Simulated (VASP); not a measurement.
Method: r2SCAN meta-GGA, VASP's PBE PAW potentials (set 64) (plane waves; VASP).

A VASP calculation is set up with these files.

INCAR:
```
SYSTEM=W2C
PREC=Accurate; ENCUT=650; LREAL=F
LASPH=T
EDIFF=1E-7; NELM=100; ALGO=Normal
LMAXMIX=6; LMIXTAU=T
ISMEAR=1; SIGMA=0.1
METAGGA=R2SCAN
IBRION=6; NSW=1; ISIF=3
POTIM=0.015; NFREE=2
LWAVE=F; LCHARG=F
```

**KPOINTS**
```
Automatic mesh
0
gamma
 10 10 6
0 0 0
```

File POSCAR:
```
W2C
1.0
  3.0519975222   0.0000000000   0.0000000000
 -1.5259987611   2.6431071008   0.0000000000
  0.0000000000   0.0000000000   4.6593366981
W C
2 1
Cartesian
 -0.0000015260   1.7620722816   3.4694846783
  1.5260002871   0.8810348192   1.1898520198
  0.0000000000   0.0000000000   0.0000000000
```

POTCAR, in this order: W_sv C (PBE.64 set). Program: vasp_std.

The resulting files:

OUTCAR:
```
 ion  position               nearest neighbor table
   1  0.333  0.667  0.745-   3 2.13   3 2.13   3 2.13   2 2.88   2 2.88   2 2.88   2 2.96   2 2.96
                             2 2.96
   2  0.667  0.333  0.255-   3 2.13   3 2.13   3 2.13   1 2.88   1 2.88   1 2.88   1 2.96   1 2.96
                             1 2.96
   3  0.000  0.000  0.000-   1 2.13   2 2.13   1 2.13   2 2.13   2 2.13   1 2.13
  LATTYP: Found a hexagonal cell.
 ALAT       =     3.0519975222
 C/A-ratio  =     1.5266515337
 Subroutine PRICEL returns:
 Original cell was already a primitive cell.
 Subroutine GETGRP returns: Found 12 space group operations
The static configuration has the point symmetry D_3d.
The dynamic configuration has the point symmetry D_3d.
 Subroutine INISYM returns: Found 12 space group operations
 Subroutine IBZKPT returns following result:
 Found     72 irreducible k-points:

 Following reciprocal coordinates:
            Coordinates               Weight
  0.000000  0.000000  0.000000      1.000000
  0.100000  0.000000  0.000000      6.000000
  0.200000  0.000000  0.000000      6.000000
  0.300000  0.000000  0.000000      6.000000
  0.400000  0.000000  0.000000      6.000000
...
```

**OSZICAR**
```
       N       E                     dE             d eps       ncg     rms          rms(c)
DAV:   1     0.292153463832E+03    0.29215E+03   -0.22713E+04  2880   0.223E+03
DAV:   2    -0.106016425151E+03   -0.39817E+03   -0.38743E+03  3064   0.596E+02
DAV:   3    -0.123565615215E+03   -0.17549E+02   -0.16736E+02  3500   0.113E+02
DAV:   4    -0.124045833326E+03   -0.48022E+00   -0.45939E+00  3556   0.164E+01
DAV:   5    -0.124057182386E+03   -0.11349E-01   -0.11330E-01  3404   0.216E+00    0.408E+01
DAV:   6    -0.113188835531E+03    0.10868E+02   -0.20067E+01  3748   0.385E+01    0.106E+01
DAV:   7    -0.111341074811E+03    0.18478E+01   -0.18607E+00  3240   0.106E+01    0.367E+00
DAV:   8    -0.112303919464E+03   -0.96284E+00   -0.94954E-01  3036   0.713E+00    0.208E+00
DAV:   9    -0.112397888763E+03   -0.93969E-01   -0.69395E-02  3232   0.237E+00    0.600E-01
DAV:  10    -0.112393516986E+03    0.43718E-02   -0.29306E-02  3212   0.134E+00    0.383E-01
DAV:  11    -0.112398653297E+03   -0.51363E-02   -0.30129E-02  3184   0.119E+00    0.202E-01
DAV:  12    -0.112403158763E+03   -0.45055E-02   -0.30106E-03  3096   0.440E-01    0.904E-02
DAV:  13    -0.112404464070E+03   -0.13053E-02   -0.12348E-03  3248   0.238E-01    0.288E-02
DAV:  14    -0.112404685959E+03   -0.22189E-03   -0.84316E-05  3204   0.797E-02    0.195E-02
DAV:  15    -0.112404754271E+03   -0.68312E-04   -0.19389E-05  3180   0.325E-02    0.119E-02
DAV:  16    -0.112404776298E+03   -0.22027E-04   -0.21633E-05  2980   0.370E-02    0.329E-03
DAV:  17    -0.112404782901E+03   -0.66023E-05   -0.39877E-06  3024   0.202E-02    0.137E-03
DAV:  18    -0.112404782587E+03    0.31387E-06   -0.41851E-07  2584   0.687E-03    0.612E-04
DAV:  19    -0.112404782837E+03   -0.25052E-06   -0.25197E-07  2172   0.329E-03    0.785E-04
DAV:  20    -0.112404782824E+03    0.13800E-07   -0.67511E-08  1516   0.215E-03
   1 F= -.11240478E+03 E0= -.11240417E+03  d E =-.182766E-02
 Found     4 degrees of freedom:
 Adding 6 more for cell shape distortion
```

File OUTCAR:
```
------------------------ aborting loop because EDIFF is reached ----------------------------------------
  FORCE on cell =-STRESS in cart. coord.  units (eV):
  Direction    XX          YY          ZZ          XY          YZ          ZX
  --------------------------------------------------------------------------------------
  Total       -0.0109870     -0.0109870     -0.0166187      0.0000000      0.0000000      0.0000000
  in kB       -0.4683471     -0.4683470     -0.7084094      0.0000000      0.0000000      0.0000000
  external PRESSURE =      -0.5483678 kB  Pullay stress =       0.0000000 kB
  volume of cell :       37.59
      direct lattice vectors                 reciprocal lattice vectors
     3.051997522  0.000000000  0.000000000     0.327654263  0.189171298  0.000000000
    -1.525998761  2.643107101  0.000000000     0.000000000  0.378342595  0.000000000
     0.000000000  0.000000000  4.659336698     0.000000000  0.000000000  0.214622824
 POSITION                                       TOTAL-FORCE (eV/Angst)
 -----------------------------------------------------------------------------------
     -0.00000      1.76207      3.46948        -0.000000      0.000000     -0.003498
      1.52600      0.88103      1.18985        -0.000000     -0.000000      0.003498
      0.00000      0.00000      0.00000         0.000000      0.000000      0.000000
 -----------------------------------------------------------------------------------
    total drift:                                0.000000     -0.000000      0.000000
  FREE ENERGIE OF THE ION-ELECTRON SYSTEM (eV)
  ---------------------------------------------------
  free  energy   TOTEN  =      -112.4047828236 eV

  energy  without entropy=     -112.4029551586  energy(sigma->0) =     -112.40417360
```
(Selected blocks of OUTCAR.)

File stdout:
```
...
DAV:   5    -0.124057182386E+03   -0.11349E-01   -0.11330E-01  3404   0.216E+00    0.408E+01
DAV:   6    -0.113188835531E+03    0.10868E+02   -0.20067E+01  3748   0.385E+01    0.106E+01
DAV:   7    -0.111341074811E+03    0.18478E+01   -0.18607E+00  3240   0.106E+01    0.367E+00
DAV:   8    -0.112303919464E+03   -0.96284E+00   -0.94954E-01  3036   0.713E+00    0.208E+00
DAV:   9    -0.112397888763E+03   -0.93969E-01   -0.69395E-02  3232   0.237E+00    0.600E-01
DAV:  10    -0.112393516986E+03    0.43718E-02   -0.29306E-02  3212   0.134E+00    0.383E-01
DAV:  11    -0.112398653297E+03   -0.51363E-02   -0.30129E-02  3184   0.119E+00    0.202E-01
DAV:  12    -0.112403158763E+03   -0.45055E-02   -0.30106E-03  3096   0.440E-01    0.904E-02
DAV:  13    -0.112404464070E+03   -0.13053E-02   -0.12348E-03  3248   0.238E-01    0.288E-02
DAV:  14    -0.112404685959E+03   -0.22189E-03   -0.84316E-05  3204   0.797E-02    0.195E-02
DAV:  15    -0.112404754271E+03   -0.68312E-04   -0.19389E-05  3180   0.325E-02    0.119E-02
DAV:  16    -0.112404776298E+03   -0.22027E-04   -0.21633E-05  2980   0.370E-02    0.329E-03
DAV:  17    -0.112404782901E+03   -0.66023E-05   -0.39877E-06  3024   0.202E-02    0.137E-03
DAV:  18    -0.112404782587E+03    0.31387E-06   -0.41851E-07  2584   0.687E-03    0.612E-04
DAV:  19    -0.112404782837E+03   -0.25052E-06   -0.25197E-07  2172   0.329E-03    0.785E-04
DAV:  20    -0.112404782824E+03    0.13800E-07   -0.67511E-08  1516   0.215E-03
   1 F= -.11240478E+03 E0= -.11240417E+03  d E =-.182766E-02
 Found     4 degrees of freedom:
 Adding 6 more for cell shape distortion
 Finite differences POTIM= 0.01500 DOF=  10

 -----------------------------------------------------------------------------
|                                                                             |
|     EEEEEEE  RRRRRR   RRRRRR   OOOOOOO  RRRRRR      ###     ###     ###     |
|     E        R     R  R     R  O     O  R     R     ###     ###     ###     |
|     E        R     R  R     R  O     O  R     R     ###     ###     ###     |
|     EEEEE    RRRRRR   RRRRRR   O     O  RRRRRR       #       #       #      |
|     E        R   R    R   R    O     O  R   R                               |
|     E        R    R   R    R   O     O  R    R      ###     ###     ###     |
|     EEEEEEE  R     R  R     R  OOOOOOO  R     R     ###     ###     ###     |
|                                                                             |
|     RE_READ_KPOINTS: the new IBZ does not contain all k-points of the       |
|     original IBZ.                                                           |
|                                                                             |
|     ... try setting KBLOWUP=.FALSE.                                         |
|     ... as a last resort: switch off symmetry                               |
|                                                                             |
|       ---->  I REFUSE TO CONTINUE WITH THIS SICK JOB ... BYE!!! <----       |
|                                                                             |
 -----------------------------------------------------------------------------
```

VASP stops with an error: RE_READ_KPOINTS: the new IBZ does not contain all k-points of the original IBZ. ... try setting KBLOWUP=.FALSE. ... as a last resort: switch off symmetry ----> I REFUSE TO CONTINUE WITH THIS SICK JOB ... BYE!!! <----

The structure comes from a computed database's W2C entry (P-3m1); how it stands against other phases isn't given here. It was relaxed first.
